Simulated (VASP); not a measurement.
# Al2W (P1) in VASP: single point with PBE

Aim: the single point of Al2W with PBE.

Program: VASP 6.6.1. These are calculated values, not measurements. Logs are shortened: lines on timing, memory, paths and dates and some standing lists are left out, and cuts for length are marked.

## 1. The cell of the first run

The typed cell holds 9 atoms: a = 4.803 Å, b = 4.809 Å, c = 6.686 Å, α = 89.83°, β = 90.09°, γ = 119.95°.

## 2. Single point, PBE

Contents of INCAR:

```
SYSTEM = Al2W
ALGO = Normal ; EDIFF = 1E-6
ENCUT = 500 ; GGA = PE
GGA_COMPAT = .False. ; ISIF = 2
ISMEAR = -1 ; LASPH = .True.
LCHARG = .False. ; LREAL = .False.
LWAVE = .False. ; NBANDS = 40
NELM = 120 ; PREC = Accurate
SIGMA = 0.0443
```

Contents of KPOINTS:

```
Automatic mesh
0
Gamma
  4 4 3
  0.5 0 0
```

Contents of POSCAR:

```
Al2W
1.0
    4.8028380000      0.0003090000     -0.0037200000
   -2.4011510000      4.1661220000      0.0070790000
   -0.0051820000      0.0083940000      6.6857990000
W Al
3 6
Direct
    0.5228400000      0.5215550000      0.1951420000
    0.0092880000      0.4462140000      0.8177390000
    0.5516560000      0.0382450000      0.5112070000
    0.9014330000      0.1812610000      0.1779330000
    0.6456640000      0.7944060000      0.8059380000
    0.8879800000      0.7282310000      0.5032060000
    0.2021020000      0.8748690000      0.1522310000
    0.2993000000      0.1379110000      0.8659770000
    0.1409460000      0.2969920000      0.5037710000
```

Potentials or basis: VASP PAW PBE potentials, release 64 (W_sv, Al).

Started as:

```
> cat potpaw_PBE.64/W_sv/POTCAR potpaw_PBE.64/Al/POTCAR > POTCAR
> mpirun -np 1 vasp_std > vasp.out
```

OUTCAR:

```text
SYSTEM = Al2W
   EDIFF = 1E-6
   ENCUT = 500
   GGA = PE
   ISIF = 2
   ISMEAR = -1
   LASPH = .True.
   LREAL = .False.
   NELM = 120
   PREC = Accurate

 ion  position               nearest neighbor table
   1  0.523  0.522  0.195-   6 2.56   4 2.59   9 2.61   7 2.71   8 2.73   4 2.76   7 2.82   5 2.84
                             7 2.84   4 2.99   3 3.19   3 3.22   2 3.42
   2  0.009  0.446  0.818-   9 2.41   8 2.51   4 2.65   5 2.65   6 2.71   5 2.72   7 2.87   8 2.91
                             3 2.93   5 2.96   8 2.98   3 3.42   1 3.42
   3  0.552  0.038  0.511-   5 2.44   9 2.46   4 2.67   6 2.69   6 2.76   7 2.81   9 2.81   8 2.81
                             6 2.88   2 2.93   9 3.09   1 3.19   1 3.22   2 3.42
   4  0.901  0.181  0.178-   9 2.40   7 2.53   1 2.59   2 2.65   3 2.67   1 2.76   7 2.90   8 2.91
                             7 2.92   5 2.98   1 2.99   6 3.05
   5  0.646  0.794  0.806-   6 2.44   3 2.44   2 2.65   2 2.72   8 2.75   8 2.76   1 2.84   8 2.90
                             2 2.96   4 2.98   9 3.13   9 3.15   7 3.30
   6  0.888  0.728  0.503-   9 2.37   5 2.44   1 2.56   7 2.69   3 2.69   2 2.71   3 2.76   3 2.88
                             9 2.88   4 3.05   9 3.12   8 3.13
   7  0.202  0.875  0.152-   8 2.21   4 2.53   6 2.69   1 2.71   3 2.81   1 2.82   1 2.84   2 2.87
                             4 2.90   4 2.92   9 3.22   5 3.30
   8  0.299  0.138  0.866-   7 2.21   2 2.51   1 2.73   5 2.75   9 2.76   5 2.76   3 2.81   5 2.90
                             4 2.91   2 2.91   2 2.98   6 3.13
   9  0.141  0.297  0.504-   6 2.37   4 2.40   2 2.41   3 2.46   1 2.61   8 2.76   3 2.81   6 2.88
                             3 3.09   6 3.12   5 3.13   5 3.15   7 3.22

  LATTYP: Found a triclinic cell.
 ALAT       =     4.8085495480
 B/A-ratio  =     1.0001104994
 C/A-ratio  =     1.3903997891
 COS(alpha) =     0.0013991124
 COS(beta)  =     0.0029469617
 COS(gamma) =     0.5012419021

  Lattice vectors:

 A1 = (   2.4011510000,  -4.1661220000,  -0.0070790000)
 A2 = (  -2.4016870000,  -4.1664310000,  -0.0033590000)
 A3 = (   0.0051820000,  -0.0083940000,  -6.6857990000)

Analysis of symmetry for initial positions (statically):
=====================================================================
 Subroutine PRICEL returns:
 Original cell was already a primitive cell.

 Routine SETGRP: Setting up the symmetry group for a
 triclinic supercell.

 Subroutine GETGRP returns: Found  1 space group operations
 (whereof  1 operations were pure point group operations)
 out of a pool of  2 trial point group operations.

The static configuration has the point symmetry C_1 .

Analysis of symmetry for dynamics (positions and initial velocities):
[... 134 lines left out ...]
   PSTRESS=    0.0 pullay stress
   NELECT =      60.0000    total number of electrons
   NUPDOWN=      -1.0000    fix difference up-down
   EMIN   =  10.00;   EMAX   =-10.00  energy-range for DOS
   EFERMI =   0.00;   METHOD = LEGACY
   ISMEAR =    -1;   SIGMA  =   0.04  broadening in eV -4-tet -1-fermi 0-gaus
   EFERMI_NEDOS =   21; number of points for ismear=-14 and -15
   IALGO  =     38    algorithm
   IMIX   =      4    mixing-type and parameters
     AMIX     =   0.40;   BMIX     =  1.00
     AMIX_MAG =   1.60;   BMIX_MAG =  1.00
  volume/ion in A,a.u.               =      14.86       100.31
  Fermi-wavevector in a.u.,A,eV,Ry     =   1.253119  2.368052 21.365340  1.570308
  Thomas-Fermi vector in A             =   2.386987
   LORBIT       =      0    0 simple, 1 ext, 2 COOP (PROOUT), +10 PAW based schemes
   GGA     = PE    functional components
   LHFCALC =     F    Hartree Fock is set to
   AEXX    =    0.0000 exact exchange contribution
   IVDW    =     0    specifies the selected vdW correction
   LEPSILON=     F    determine dielectric tensor
   LRPA    =     F    only Hartree local field effects (RPA)
 non-spin polarized calculation
  energy-cutoff  :      500.00
  volume of cell :      133.78
 maximum number of plane-waves:      3411
   NGX = 17   NGY = 17   NGZ = 25

 number of electron      60.0000001 magnetization

 Free energy of the ion-electron system (eV)
  ---------------------------------------------------
  ext. energy  EPLUGINS =         0.00000000
  ---------------------------------------------------
  free energy    TOTEN  =       -58.68410232 eV

  energy without entropy =      -58.64351442  energy(sigma->0) =      -58.66380837

 E-fermi :   9.1866     XC(G=0): -11.7212

 val. band max:        9.1726600172   @ k =   0.3750  -0.0000  -0.0000
 cond. band min:       9.1911836082   @ k =  -0.3750   0.0000   0.3333
 fundamental gap:      0.0185235910
 Fermi energy:         9.1865528935

 k-point     1 :       0.1250    0.0000   -0.0000
  band No.  band energies     occupation
      1     -64.1215      2.00000
      2     -64.0334      2.00000
      3     -63.9083      2.00000
      4     -28.4540      2.00000
      5     -28.4185      2.00000
      6     -28.3578      2.00000
[... 1021 lines left out ...]
     39      13.4861      0.00000
     40      14.0807      0.00000

------------------------ aborting loop because EDIFF is reached ----------------------------------------

  FORCE on cell =-STRESS in cart. coord.  units (eV):
  Direction    XX          YY          ZZ          XY          YZ          ZX
  --------------------------------------------------------------------------------------
  -------------------------------------------------------------------------------------
  Total       11.6281777      7.1977990     15.7007673     -0.4712204     -5.6285450     -1.0429905
  in kB      139.2591837     86.2009193    188.0325609     -5.6433411    -67.4075170    -12.4908659
  external PRESSURE =     137.8308880 kB  Pullay stress =       0.0000000 kB

 VOLUME and BASIS-vectors are now :
 -----------------------------------------------------------------------------
  energy-cutoff  :      500.00
  volume of cell :      133.78
      direct lattice vectors                 reciprocal lattice vectors
     4.802838000  0.000309000 -0.003720000     0.208202517  0.119997832  0.000010716
    -2.401151000  4.166122000  0.007079000    -0.000015676  0.240022854 -0.000301360
    -0.005182000  0.008394000  6.685799000     0.000115861 -0.000187372  0.149571079

 POSITION                                       TOTAL-FORCE (eV/Angst)
 -----------------------------------------------------------------------------------
      1.25777      2.17466      1.30643         0.937276     -0.552441     -1.710666
     -1.03106      1.86585      5.47036        -3.559451      2.322169      1.798979
      2.55503      0.16379      3.41605        -2.179421      0.221671     -1.044208
      3.89328      0.75693      1.18755        -2.170372     -0.097018     -1.264643
      1.18935      3.31656      5.39156         0.341363     -0.764353      3.004280
      2.51362      3.03840      3.36619         1.093749     -2.524880     -0.397929
     -1.13082      3.64615      1.02323         1.332706     -2.785506      2.927014
      1.10186      0.58192      5.78961         1.372214      1.193496     -2.999197
     -0.03879      1.24158      3.36969         2.831934      2.986861     -0.313631
 -----------------------------------------------------------------------------------
    total drift:                                0.000597     -0.000100      0.000353

  FREE ENERGIE OF THE ION-ELECTRON SYSTEM (eV)
  ---------------------------------------------------
  free  energy   TOTEN  =       -58.6841023230 eV

  energy  without entropy=      -58.6435144222  energy(sigma->0) =      -58.66380837
```

stdout:

```text
POSCAR found type information on POSCAR W Al
 POSCAR found :  2 types and       9 ions
 scaLAPACK will be used
 LDA part: xc-table for (Slater+PW92), standard interpolation
 POSCAR, INCAR and KPOINTS ok, starting setup
 FFT: planning ... GRIDC
 FFT: planning ... GRID_SOFT
 FFT: planning ... GRID
 WAVECAR not read
 entering main loop
```

Wall time 98 s (1 thread of Intel Xeon (Emerald Rapids), shared host); peak memory 0.29 GiB.

What came out:

```yaml
Free_energy: -58.6841 eV
Pressure: 13.8 GPa
Largest_force: 4.615 eV/Å
Band_gap_on_the_k_mesh: zero (bands 30 and 31 overlap by 0.15 eV)
```

Forces on the atoms (eV/Å):
```
W    0.937 -0.552 -1.711
W   -3.559  2.322  1.799
W   -2.179  0.222 -1.044
Al  -2.170 -0.097 -1.265
Al   0.341 -0.764  3.004
Al   1.094 -2.525 -0.398
Al   1.333 -2.786  2.927
Al   1.372  1.193 -2.999
Al   2.832  2.987 -0.314
```

Caveat: the k points lie up to 0.38 Å⁻¹ apart; spin-orbit coupling is left out, which moves the levels of the heavy elements; forces of over 1 eV/Å act on the atoms, so gaps and moduli don't describe the material at rest.
